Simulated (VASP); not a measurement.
**GaP (space group P6_3mc): computed properties**

Computed with PBEsol GGA, VASP's PBE PAW potentials (set 64) (plane waves; VASP 6.6.1).

```
Property                                                                                                              Result
---------------------------------------------  -----------------------------------------------------------------------------
space group                                                                                                     P6_3mc (186)
cell                                           a = 3.8298 Å, b = 3.8298 Å, c = 6.3085 Å, α = 90.00°, β = 90.00°, γ = 120.00°
volume per atom                                                                                                20.03 Å³/atom
band gap (over mesh and band path)                                                                                   1.29 eV
smallest direct gap (over mesh and band path)                                                                        1.29 eV
band-edge character                                                                                           direct, Γ to Γ
density                                                                                                           4.17 g/cm³
```

```cif
data_Ga2P2
_chemical_formula_sum 'Ga2 P2'
_space_group_name_H-M_alt 'P63mc'
_space_group_IT_number 186
_space_group_name_Hall 'P 6c -2c'
_cell_length_a 3.82983
_cell_length_b 3.82983
_cell_length_c 6.30846
_cell_angle_alpha 90.000
_cell_angle_beta 90.000
_cell_angle_gamma 120.000
loop_
_atom_site_label
_atom_site_type_symbol
_atom_site_symmetry_multiplicity
_atom_site_Wyckoff_symbol
_atom_site_fract_x
_atom_site_fract_y
_atom_site_fract_z
_atom_site_occupancy
Ga1 Ga 2 b 0.33333 0.66667 0.00004 1
P1 P 2 b 0.33333 0.66667 0.37396 1
```

The structure comes from a computed database's GaP entry (P6_3mc); how it stands against other phases isn't given here. It was relaxed first. Symmetry was kept, so distortions that lower it aren't found.
